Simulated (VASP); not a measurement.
Input of a VASP 6.6.1 run:

Contents of INCAR:

```
  PREC = Accurate
  ENCUT = 520
  EDIFF = 1E-7
  ISMEAR = 0
  SIGMA = 0.01
  LREAL = False
  LASPH = True
  NELM = 100
  ALGO = Normal
  ISIF = 2
  LWAVE = False
  LCHARG = True
  GGA = PE
  LELF = True
  LVHAR = True
  LVACPOTAV = True
  NBANDS = 15
```

KPOINTS

```
Automatic mesh
0
Gamma
  1 1 1
```

Contents of POSCAR:

```
SiH3I
1.0
   13.0000000000      0.0000000000      0.0000000000
    0.0000000000     12.0000000000      0.0000000000
    0.0000000000      0.0000000000     12.0000000000
Si I H
1 1 3
Direct
    0.4589038500      0.4857041700      0.5032458300
    0.6183884600      0.4029875000      0.5711708300
    0.3836115400      0.4873458300      0.5958458300
    0.4200038500      0.4169541700      0.4098208300
    0.4811423100      0.6005125000      0.4649125000
```

Potentials or basis: VASP PAW PBE potentials, release 64 (Si, I, H).

The run is started by

```console
$ cat potpaw_PBE.64/Si/POTCAR potpaw_PBE.64/I/POTCAR potpaw_PBE.64/H/POTCAR > POTCAR
$ mpirun -np 1 vasp_gam > vasp.out
```

Question: Predict the gap between the frontier levels.

Answer: 4.92 eV.

Question: Predict the largest force.

Answer: 0.231 eV/Å.

Forces on the atoms (eV/Å):
```
Si  -0.053  0.027 -0.022
I    0.196 -0.094  0.078
H   -0.099  0.007  0.095
H   -0.057 -0.068 -0.104
H    0.014  0.128 -0.046
```

Caveat: spin-orbit coupling is left out, which moves the levels of the heavy elements. Expect the measured gap to be larger: semilocal functionals such as PBE lack the derivative discontinuity.

Run time: the PBE single point behind this (5 atoms in its input) needed 3 min on one MPI rank of Intel Xeon Platinum 8488C (Sapphire Rapids). The host was shared with other jobs.
